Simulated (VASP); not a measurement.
# Cs4BTe2O2F7 (a cell with a defect): single point with PBEsol

The system is Cs4BTe2O2F7 (a cell with a defect).

```
CELL_PARAMETERS angstrom
6.84902 0.01015 -0.00748
3.41341 -7.45287 -0.00810
0.00801 -0.00427 -7.34793
ATOMIC_POSITIONS crystal
Cs 0.55812 0.87440 0.74942
Cs 0.43535 0.13529 0.25567
Cs 0.23787 0.50980 0.74531
Cs 0.76965 0.48172 0.26426
F 0.12809 0.22717 0.94029
F 0.87466 0.79203 0.41770
F 0.32173 0.79103 0.05705
F 0.65459 0.23646 0.57347
F 0.11181 0.23602 0.54303
F 0.68716 0.22503 0.96096
F 0.37102 0.76309 0.47243
B 0.91188 0.71522 0.07856
O 0.76640 0.46210 0.76082
O 0.20913 0.54874 0.24995
Te 0.88963 0.22995 0.74891
Te 0.10996 0.79679 0.25317
```

The cell was built by a generator and needn't be a form met in nature.

| Quantity | Value |
| --- | --- |
| Program | VASP 6.6.1 |
| Task | single point |
| Functional | PBEsol |
| Potentials or basis | VASP PAW PBE potentials, release 64 (Cs_sv, F, B, O, Te) |
| Cutoff | 520 eV |
| k mesh | 3 × 2 × 2 |
| Occupations | methfessel-paxton, width 0.0994 eV |
| Spin | no spin polarisation |

```
Pressure               : 1.5 GPa
Largest force          : 3.255 eV/Å
Band gap on the k mesh : 0.77 eV, indirect (least direct gap 0.83 eV)
```

Forces in eV/Å, atoms in the order of the input:
```
Cs  -0.163  0.048  0.120
Cs  -0.083 -0.032  0.041
Cs   0.202  0.016  0.118
Cs  -0.757  0.495 -0.414
F   -0.160  0.068  0.127
F   -1.207 -0.026 -0.624
F    0.404  0.218  0.616
F   -0.365  0.145  0.402
F   -0.224 -0.116 -0.136
F   -0.039  0.237 -0.024
F    0.317  0.410 -0.231
B    0.281  0.608  0.492
O    0.180 -3.249  0.102
O   -0.739  0.642  0.772
Te   0.563  3.068 -0.544
Te   1.790 -2.532 -0.816
```

Stress tensor (GPa, compression positive):
```
 1.15 -1.22  0.19
-1.22  3.02  0.39
 0.19  0.39  0.40
```

Levels at points of the mesh, in eV from the valence-band top:
| k point | band 52 | band 53 | band 54 | band 55 | band 56 | band 57 | band 58 | band 59 | band 60 | band 61 |
| --- | --- | --- | --- | --- | --- | --- | --- | --- | --- | --- |
| (0.00, 0.00, 0.00) | -2.48 | -2.45 | -2.38 | -2.11 | -0.11 | 0.88 | 1.55 | 3.06 | 3.19 | 3.46 |
| (0.00, 0.50, 0.00) | -2.49 | -2.44 | -2.34 | -2.14 | -0.09 | 0.84 | 1.47 | 3.03 | 3.14 | 3.53 |
| (0.00, 0.00, 0.50) | -2.55 | -2.47 | -2.29 | -2.11 | -0.02 | 0.85 | 1.51 | 2.86 | 3.36 | 3.52 |
| (0.00, 0.50, 0.50) | -2.58 | -2.46 | -2.28 | -2.12 | 0.00 | 0.84 | 1.40 | 2.91 | 3.31 | 3.46 |

Run time: 3.4 min on 1 thread of Intel(R) Xeon(R) 6975P-C (Granite Rapids), with other jobs on the host, peak memory 0.53 GiB.

Caveat: the k mesh is coarse (spacing up to 0.43 Å⁻¹), so the values aren't converged; the PAW data sets were made with another functional, which shifts forces and pressure a little; spin-orbit coupling is left out, which moves the levels of the heavy elements.
